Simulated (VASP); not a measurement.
OSZICAR of a VASP run on NaI (rock salt):

**OSZICAR**
```
       N       E                     dE             d eps       ncg     rms          rms(c)
DAV:   1     0.748549265520E+02    0.74855E+02   -0.67208E+03   352   0.114E+03
DAV:   2     0.116998405883E+01   -0.73685E+02   -0.69502E+02   374   0.224E+02
DAV:   3    -0.525194816269E+01   -0.64219E+01   -0.63748E+01   427   0.685E+01
DAV:   4    -0.543129378393E+01   -0.17935E+00   -0.17921E+00   436   0.120E+01
DAV:   5    -0.543623920369E+01   -0.49454E-02   -0.49452E-02   424   0.198E+00    0.166E+00
DAV:   6    -0.537942559399E+01    0.56814E-01   -0.80015E-02   412   0.191E+00    0.115E+00
DAV:   7    -0.537133308641E+01    0.80925E-02   -0.69238E-02   409   0.165E+00    0.585E-01
DAV:   8    -0.537323624170E+01   -0.19032E-02   -0.46677E-03   370   0.678E-01    0.141E-01
DAV:   9    -0.537320673581E+01    0.29506E-04   -0.12508E-04   406   0.127E-01    0.380E-02
DAV:  10    -0.537322089373E+01   -0.14158E-04   -0.36117E-05   400   0.770E-02    0.599E-03
DAV:  11    -0.537322119575E+01   -0.30202E-06   -0.38229E-06   379   0.233E-02
   1 F= -.53732212E+01 E0= -.53732212E+01  d E =-.708159E-18
```

Question: Which electronic solver shows in the log?

Answer: It is blocked Davidson (ALGO = Normal, or the opening steps of other solvers). The INCAR had ALGO = Normal.

Question: Can the final energy be trusted as converged?

Answer: The run converged. It stopped with EDIFF = 1E-6, NELM = 100 (PBE GGA, plane waves, VASP's PBE PAW potentials (set 64)).

The compound is NaI in the rock salt structure. The cell was held fixed at a = 6.394 Å, where this run leaves a pressure of about 1.1 GPa, so it is compressed relative to its PBE minimum.
